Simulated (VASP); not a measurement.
# VCl2O: accuracy against cost in the k-mesh

Aim: find how far the k-mesh must be pushed for VCl2O, and what that costs. The atoms are off their equilibrium sites, so that forces can be compared too. The series runs use PBEsol. The k-mesh tried: 2 2 3; 3 3 4; 3 4 5; 4 5 6; 6 6 8; 8 8 10; 9 10 13; 12 12 16. Left out of this account: 6 further runs (self-consistent run: a spoilt try; self-consistent run: it shows nothing beyond the runs told). The atoms of the start are displaced at random from the sites of a Immm cell.

Program: VASP 6.6.1. Level of theory: PBEsol, spin-polarised from a ferromagnetic start (one magnetic atom a cell); plane waves and PAW (V_sv, Cl, O). Results are calculated unless marked as measured.

## 1. The starting structure

It takes space group P1 (No. 1, triclinic). The conventional cell has a = 3.518 Å, b = 3.642 Å, c = 7.017 Å, α = 105.04°, β = 104.52°, γ = 90.00°. V has 2 O at 1.77 to 1.87 Å and 4 Cl at 2.40 to 2.50 Å nearest. Nearest to Cl lie 2 V at 2.40 to 2.44 Å. Nearest to Cl lie 2 V at 2.43 to 2.50 Å. O has 2 V at 1.77 to 1.87 Å nearest. Farther neighbours and most contacts between anions are not listed.

## 2. K-mesh: 2 2 3

The sum over the zone converges with the mesh, fast for insulators and slowly for metals. PBEsol restores the gradient expansion of exchange and is tuned for the cells of solids.

INCAR

```
SYSTEM = VCl2O
PREC = Accurate
ENCUT = 520
EDIFF = 1E-06
NELM = 100
ISMEAR = -1
SIGMA = 0.05
LREAL = .FALSE.
ALGO = Normal
GGA = PS
NBANDS = 26
ISPIN = 2
MAGMOM = 2 0 0 0
LASPH = .TRUE.
LMAXMIX = 4
LORBIT = 11
LWAVE = .FALSE.
LCHARG = .FALSE.
NCORE = 4
ISIF = 2
```

POSCAR

```
VCl2O
1.0
   -1.7589440000      1.8210800000      6.5445490000
    1.7589440000     -1.8210800000      6.5445490000
    1.7589440000      1.8210800000     -6.5445490000
V Cl O
1 2 1
Direct
    0.5009970000     -0.0049720000      0.4928330000
    0.6326730000      0.6146110000     -0.0104180000
    0.3732800000      0.3777580000      0.0120060000
    0.0108550000     -0.0003090000      0.0132920000
```

KPOINTS

```
Automatic mesh
0
Gamma
2 2 3
0 0 0
```

The projector-augmented-wave data sets are V_sv, Cl and O (PBE family, release 64).

On the command line:

```console
> mpirun -np 4 vasp_std
```

The log of the run:

```text
[banner, memory and clock lines left out]
running    4 mpi-ranks, on    1 nodes
 distrk:  each k-point on    4 cores,    1 groups
 distr:  one band on    4 cores,    1 groups

 POSCAR found type information on POSCAR V ClO
 POSCAR found :  3 types and       4 ions
|                                                                             |
|               ----> ADVICE to this user running VASP <----                  |
|                                                                             |
|     You enforced a specific xc type in the INCAR file but a different       |
|     [... a line on the potential file left out ...]
|     I HOPE YOU KNOW WHAT YOU ARE DOING!                                     |
|                                                                             |

 LDA part: xc-table for (Slater+PW92), standard interpolation
|                                                                             |
|           W    W    AA    RRRRR   N    N  II  N    N   GGGG   !!!           |
|           W    W   A  A   R    R  NN   N  II  NN   N  G    G  !!!           |
|           W    W  A    A  R    R  N N  N  II  N N  N  G       !!!           |
|           W WW W  AAAAAA  RRRRR   N  N N  II  N  N N  G  GGG   !            |
|           WW  WW  A    A  R   R   N   NN  II  N   NN  G    G                |
|           W    W  A    A  R    R  N    N  II  N    N   GGGG   !!!           |
|                                                                             |
|     Your reciprocal lattice and k-lattice belong to different lattice       |
|     classes:                                                                |
|                                                                             |
|        The reciprocal lattice is face-centered orthorhombic,                |
|        whereas your k-lattice is triclinic.                                 |
|                                                                             |
|     Results are often still useful ...                                      |
|                                                                             |

 POSCAR, INCAR and KPOINTS ok, starting setup
 FFT: planning ... GRIDC
 FFT: planning ... GRID_SOFT
 FFT: planning ... GRID
 WAVECAR not read
 entering main loop
       N       E                     dE             d eps       ncg     rms          rms(c)
DAV:   1     0.285059353701E+03    0.28506E+03   -0.17228E+04   912   0.117E+03
DAV:   2    -0.109763318016E+02   -0.29604E+03   -0.27884E+03   960   0.322E+02
DAV:   3    -0.313078528589E+02   -0.20332E+02   -0.20098E+02  1030   0.870E+01
DAV:   4    -0.315856778547E+02   -0.27782E+00   -0.27739E+00  1004   0.106E+01
DAV:   5    -0.315900699588E+02   -0.43921E-02   -0.43912E-02  1030   0.141E+00    0.293E+01
DAV:   6    -0.288396531545E+02    0.27504E+01   -0.28122E+01   998   0.527E+01    0.254E+01
DAV:   7    -0.271820812549E+02    0.16576E+01   -0.31459E+01   966   0.615E+01    0.148E+01
DAV:   8    -0.254682729801E+02    0.17138E+01   -0.24574E+00   910   0.143E+01    0.605E+00
DAV:   9    -0.251249955043E+02    0.34328E+00   -0.44201E-01  1140   0.678E+00    0.145E+00
DAV:  10    -0.251281698408E+02   -0.31743E-02   -0.57375E-02   964   0.176E+00    0.868E-01
DAV:  11    -0.251287416754E+02   -0.57183E-03   -0.11231E-02  1022   0.892E-01    0.626E-01
DAV:  12    -0.251252491283E+02    0.34925E-02   -0.56605E-03  1004   0.102E+00    0.139E-01
DAV:  13    -0.251253482722E+02   -0.99144E-04   -0.39015E-04   898   0.159E-01    0.702E-02
DAV:  14    -0.251253798731E+02   -0.31601E-04   -0.81390E-05   964   0.605E-02    0.425E-02
DAV:  15    -0.251253862316E+02   -0.63585E-05   -0.27480E-05   922   0.374E-02    0.176E-02
DAV:  16    -0.251253903202E+02   -0.40886E-05   -0.41496E-06   928   0.142E-02    0.106E-02
DAV:  17    -0.251253936368E+02   -0.33166E-05   -0.37100E-06   788   0.153E-02    0.645E-03
DAV:  18    -0.251253938353E+02   -0.19854E-06   -0.53315E-07   738   0.649E-03
   1 F= -.25125394E+02 E0= -.25116766E+02  d E =-.172550E-01  mag=     1.0000
```

The job ended after 37 s (4 MPI ranks of Intel Xeon Platinum 8259CL at 2.50GHz (Skylake/Cascade Lake), shared host; peak memory 0.87 GiB; 2.4 min of CPU time).

Lines that name or quote the potential files are left out of all logs, and their timing lines are given in words.

Parts of OUTCAR (step 2):

```text
ion  position               nearest neighbor table
   1  0.501  0.995  0.493-   4 1.77   4 1.87   2 2.40   3 2.43   2 2.44   3 2.50
   2  0.633  0.615  0.990-   1 2.40   1 2.44
   3  0.373  0.378  0.012-   1 2.43   1 2.50
   4  0.011  1.000  0.013-   1 1.77   1 1.87

  LATTYP: Found a body centered orthorhombic cell.
 ALAT       =     3.5178880000
 B/A-ratio  =     1.0353257409
 C/A-ratio  =     3.7207261857

 Subroutine GETGRP returns: Found  1 space group operations
 (whereof  1 operations were pure point group operations)

The static configuration has the point symmetry C_1 .

 Found      8 irreducible k-points:

   k-points           NKPTS =      8   k-points in BZ     NKDIM =      8   number of bands    NBANDS=     26

   dimension x,y,z NGX =    54 NGY =   54 NGZ =   54
   dimension x,y,z NGXF=   108 NGYF=  108 NGZF=  108

   ENCUT  =  520.0 eV  38.22 Ry    6.18 a.u.  13.05 13.05 13.05*2*pi/ulx,y,z

   NELECT =      33.0000    total number of electrons

 k-points in reciprocal lattice and weights: Automatic mesh
   0.00000000  0.00000000  0.00000000       0.083
   0.50000000  0.00000000  0.00000000       0.083
  -0.00000000  0.50000000 -0.00000000       0.083
   0.50000000  0.50000000  0.00000000       0.083
   0.00000000  0.00000000  0.33333333       0.167
   0.50000000  0.00000000  0.33333333       0.167
   0.00000000  0.50000000  0.33333333       0.167
   0.50000000  0.50000000  0.33333333       0.167

 average (electrostatic) potential at core
       1 -79.6682       2 -93.7940       3 -93.5722       4 -73.7366

 E-fermi :   1.5133

 spin component 1
 k-point     1 :       0.0000    0.0000    0.0000
  band No.  band energies     occupation
    ...
     14      -0.0249      1.00000
     15       0.1725      1.00000
     16       0.3394      1.00000
     17       0.8159      1.00000
     18       1.3519      0.96190
     19       1.9629      0.00012
     20       3.3267      0.00000
     21       3.5199      0.00000
     22       7.5206      0.00000
     23       9.2709      0.00000
    ...

 k-point     2 :       0.5000    0.0000    0.0000
  band No.  band energies     occupation
    ...
     13      -1.5643      1.00000
     14      -0.6616      1.00000
     15      -0.5212      1.00000
     16      -0.1300      1.00000
     17       0.9363      0.99999
     18       3.4722      0.00000
     19       3.6814      0.00000
     20       3.7264      0.00000
     21       5.5570      0.00000
     22       8.9926      0.00000
    ...

 k-point     3 :      -0.0000    0.5000   -0.0000
  band No.  band energies     occupation
    ...
     14      -0.2960      1.00000
     15      -0.1024      1.00000
     16       0.2375      1.00000
     17       1.2100      0.99769
     18       1.4389      0.81589
     19       1.9171      0.00031
     20       3.4905      0.00000
     21       3.5642      0.00000
     22       9.5443      0.00000
     23       9.6132      0.00000
    ...

 k-point     4 :       0.5000    0.5000    0.0000
  band No.  band energies     occupation
    ...
     13      -1.7905      1.00000
     14      -1.5342      1.00000
     15      -0.9985      1.00000
     16      -0.0773      1.00000
     17       1.4861      0.63290
     18       3.5794      0.00000
     19       3.6166      0.00000
     20       3.6951      0.00000
     21       5.4900      0.00000
     22       8.7467      0.00000
    ...

 k-point     5 :       0.0000    0.0000    0.3333
  band No.  band energies     occupation
    ...
     13      -2.0300      1.00000
     14      -1.1357      1.00000
     15      -0.4524      1.00000
     16      -0.0430      1.00000
     17       1.4780      0.66966
     18       3.1335      0.00000
     19       3.2094      0.00000
     20       3.4349      0.00000
     21       5.4070      0.00000
     22       9.1956      0.00000
    ...

 k-point     6 :       0.5000    0.0000    0.3333
  band No.  band energies     occupation
    ...
     13      -1.4700      1.00000
     14      -0.8873      1.00000
     15       0.0520      1.00000
     16       0.2274      1.00000
     17       1.4824      0.64990
     18       2.1153      0.00001
     19       2.1753      0.00000
     20       3.3013      0.00000
     21       4.4028      0.00000
     22       9.5257      0.00000
    ...

  Total       -3.0508797     -3.5349351     -2.6372305      0.0527627      0.0217188      0.5692760
  in kB      -58.2927988    -67.5415895    -50.3892534      1.0081298      0.4149783     10.8770892
  external PRESSURE =     -58.7412139 kB  Pullay stress =       0.0000000 kB

  energy-cutoff  :      520.00
  volume of cell :       83.85
      direct lattice vectors                 reciprocal lattice vectors
    -1.758944000  1.821080000  6.544549000     0.000000000  0.274562348  0.076399459
     1.758944000 -1.821080000  6.544549000     0.284261466  0.000000000  0.076399459
     1.758944000  1.821080000 -6.544549000     0.284261466  0.274562348  0.000000000

 POSITION                                       TOTAL-FORCE (eV/Angst)
 -----------------------------------------------------------------------------------
      1.73584     -0.00218      6.56544         0.077645     -0.365433     -0.473346
      1.70885      1.83500      1.68654         0.180625      0.125375     -0.636062
      0.02899      0.01371      4.83663        -0.119655      0.098241      0.903287
      1.76269     -1.77654      6.52658        -0.138614      0.141818      0.206121
 -----------------------------------------------------------------------------------
    total drift:                                0.000049     -0.000015     -0.000710

  FREE ENERGIE OF THE ION-ELECTRON SYSTEM (eV)
  ---------------------------------------------------
  free  energy   TOTEN  =       -25.1253938353 eV

  energy  without entropy=      -25.1081388124  energy(sigma->0) =      -25.11676632

 total charge
# of ion       s       p       d       tot
------------------------------------------
    1        2.250   6.275   2.887  11.412
    2        1.594   3.470   0.000   5.063
    3        1.594   3.461   0.000   5.055
    4        1.582   3.396   0.000   4.978
--------------------------------------------------
tot          7.019  16.602   2.887  26.508

 magnetization (x)
# of ion       s       p       d       tot
------------------------------------------
    1        0.013   0.010   1.061   1.084
    2       -0.001  -0.023   0.000  -0.024
    3       -0.000  -0.024   0.000  -0.025
    4       -0.003  -0.113   0.000  -0.116
--------------------------------------------------
tot          0.009  -0.150   1.061   0.919

[... 6 further parts left out ...]
```

The cell holds one magnetic atom, so no antiferromagnetic order fits into it. The PAW data sets were made with PBE, which is usual practice but a small mismatch for other functionals. Oxides and halides of V are often magnetic insulators, and a metal at this level, without U or exact exchange, may be an artefact.

This step gave:

```yaml
scf_cycles: 18
electrons: 33
bands: 26
irreducible_k_points: 8
symmetry_operations: 1
free_energy_toten: -25.13 eV
energy_at_zero_smearing: -25.12 eV
fermi_energy: 1.513 eV
pressure: -5.874 GPa
moment_of_the_cell_from_the_last_line_of_the_log: 1 μB
metallic: yes
```

Spin moment in the PAW sphere by atom:

```
atom  spin moment in the PAW sphere (μB)
  V1                                1.08
 Cl2                               -0.02
 Cl3                               -0.03
  O4                               -0.12
```

The series starts at -6.2792 eV an atom and -5.87 GPa, after 18 cycles in 37 s.

## 3. K-mesh: 3 3 4

Changes to INCAR since step 2:

```diff
@@ -18,3 +18,3 @@
 LCHARG = .FALSE.
-NCORE = 4
+KPAR = 4
 ISIF = 2
```

POSCAR is that of step 2.

KPOINTS

```
Automatic mesh
0
Gamma
3 3 4
0 0 0
```

On the command line:

```console
> mpirun -np 4 vasp_std
```

The log of the run:

```text
[banner, memory and clock lines left out]
running    4 mpi-ranks, on    1 nodes
[...]
[... a notice as in an earlier step ...]

 LDA part: xc-table for (Slater+PW92), standard interpolation
 [... a notice as in an earlier step ...]

 POSCAR, INCAR and KPOINTS ok, starting setup
[...]
entering main loop
       N       E                     dE             d eps       ncg     rms          rms(c)
DAV:   1     0.284542089418E+03    0.28454E+03   -0.17145E+04  2144   0.116E+03
DAV:   2    -0.118694935054E+02   -0.29641E+03   -0.28089E+03  2348   0.322E+02
DAV:   3    -0.313491696162E+02   -0.19480E+02   -0.19284E+02  2510   0.848E+01
DAV:   4    -0.316017314654E+02   -0.25256E+00   -0.25233E+00  2368   0.103E+01
[...]
DAV:  16    -0.251269306714E+02   -0.59447E-05   -0.48195E-06  2074   0.157E-02    0.153E-02
DAV:  17    -0.251269356503E+02   -0.49790E-05   -0.73941E-06  2028   0.190E-02    0.616E-03
DAV:  18    -0.251269365033E+02   -0.85296E-06   -0.93203E-07  1798   0.878E-03
   1 F= -.25126937E+02 E0= -.25117857E+02  d E =-.181594E-01  mag=     1.0000
```

The job ended after 1.7 min (4 MPI ranks; peak memory 2.3 GiB; 6.9 min of CPU time).

Parts of OUTCAR (step 3):

```text
  Total       -2.9752869     -3.4796450     -2.7141207      0.0107435     -0.0157213      0.5106337
  in kB      -56.8484564    -66.4851685    -51.8583851      0.2052750     -0.3003847      9.7566183
  external PRESSURE =     -58.3973366 kB  Pullay stress =       0.0000000 kB

 POSITION                                       TOTAL-FORCE (eV/Angst)
 -----------------------------------------------------------------------------------
      1.73584     -0.00218      6.56544         0.041130     -0.459494     -0.448113
      1.70885      1.83500      1.68654         0.181190      0.121164     -0.632351
      0.02899      0.01371      4.83663        -0.120212      0.123724      0.893173
      1.76269     -1.77654      6.52658        -0.102109      0.214607      0.187292
 -----------------------------------------------------------------------------------
    total drift:                                0.000019      0.000004     -0.000702

  FREE ENERGIE OF THE ION-ELECTRON SYSTEM (eV)
  ---------------------------------------------------
  free  energy   TOTEN  =       -25.1269365033 eV

  energy  without entropy=      -25.1087770629  energy(sigma->0) =      -25.11785678

 magnetization (x)
# of ion       s       p       d       tot
------------------------------------------
    1        0.013   0.010   1.046   1.069
    2       -0.000  -0.021   0.000  -0.021
    3       -0.000  -0.021   0.000  -0.021
    4       -0.003  -0.105   0.000  -0.108
--------------------------------------------------
tot          0.009  -0.137   1.046   0.919

[... 1 part as in an earlier step ...]

[... 2 further parts left out ...]
[key lines of the parts left out:]
E-fermi :   1.5526
```

Against the run before the energy moves by -0.27 meV an atom and the pressure by +0.03 GPa, after 18 cycles in 1.7 min.

## 4. K-mesh: 3 4 5

INCAR is that of step 3.

POSCAR is that of step 3.

KPOINTS

```
Automatic mesh
0
Gamma
3 4 5
0 0 0
```

On the command line:

```console
> mpirun -np 4 vasp_std
```

The log of the run:

```text
[... set-up lines as in an earlier step ...]
 entering main loop
       N       E                     dE             d eps       ncg     rms          rms(c)
DAV:   1     0.286874298176E+03    0.28687E+03   -0.17138E+04  3512   0.117E+03
DAV:   2    -0.110455714274E+02   -0.29792E+03   -0.28142E+03  3714   0.323E+02
DAV:   3    -0.313264996529E+02   -0.20281E+02   -0.20052E+02  4028   0.865E+01
DAV:   4    -0.316023664917E+02   -0.27587E+00   -0.27557E+00  3872   0.106E+01
[...]
DAV:  16    -0.251280221314E+02   -0.42148E-05   -0.58189E-06  3366   0.180E-02    0.136E-02
DAV:  17    -0.251280265894E+02   -0.44580E-05   -0.79029E-06  3328   0.217E-02    0.580E-03
DAV:  18    -0.251280271784E+02   -0.58900E-06   -0.50781E-07  3012   0.599E-03
   1 F= -.25128027E+02 E0= -.25119210E+02  d E =-.176343E-01  mag=     1.0001
```

It took 2.5 min on 4 MPI ranks; peak memory 2.4 GiB.

Parts of OUTCAR (step 4):

```text
  Total       -2.9646939     -3.4790956     -2.7181353      0.0134436     -0.0196434      0.5122991
  in kB      -56.6460581    -66.4746711    -51.9350923      0.2568647     -0.3753243      9.7884388
  external PRESSURE =     -58.3519405 kB  Pullay stress =       0.0000000 kB

 POSITION                                       TOTAL-FORCE (eV/Angst)
 -----------------------------------------------------------------------------------
      1.73584     -0.00218      6.56544         0.038221     -0.470277     -0.442737
      1.70885      1.83500      1.68654         0.183062      0.122280     -0.634903
      0.02899      0.01371      4.83663        -0.122191      0.126488      0.894524
      1.76269     -1.77654      6.52658        -0.099093      0.221509      0.183116
 -----------------------------------------------------------------------------------
    total drift:                               -0.000009      0.000002     -0.000620

  FREE ENERGIE OF THE ION-ELECTRON SYSTEM (eV)
  ---------------------------------------------------
  free  energy   TOTEN  =       -25.1280271784 eV

  energy  without entropy=      -25.1103928759  energy(sigma->0) =      -25.11921003

 magnetization (x)
# of ion       s       p       d       tot
------------------------------------------
    1        0.013   0.010   1.048   1.071
    2       -0.000  -0.022   0.000  -0.022
    3       -0.000  -0.022   0.000  -0.022
    4       -0.003  -0.105   0.000  -0.108
--------------------------------------------------
tot          0.009  -0.139   1.048   0.919

[... 1 part as in an earlier step ...]

[... 2 further parts left out ...]
[key lines of the parts left out:]
E-fermi :   1.5639
```

Against the run before the energy moves by -0.34 meV an atom while the pressure stays within 0.01 GPa, after 18 cycles in 2.5 min.

[end of part 1 of 2]

[Lines on the potential files, build, host, timing and source positions are cut from VASP's logs without a mark.]

[Logs are printed without paths, hosts, clocks, repeated set-up lines and the standing remarks that a program may print on its own settings, such as how far it seeks lower states.]

[Hosts, paths, dates, database ids (printed as entryN), source tags and the programs' standing remarks are cut or masked in the printed files.]

[A measured line is paired with the nearest computed mode of its activity, which favours agreement.]

[In band tables of VASP the shares of atoms and orbitals are scaled to a sum of 1 inside the atoms' spheres.]
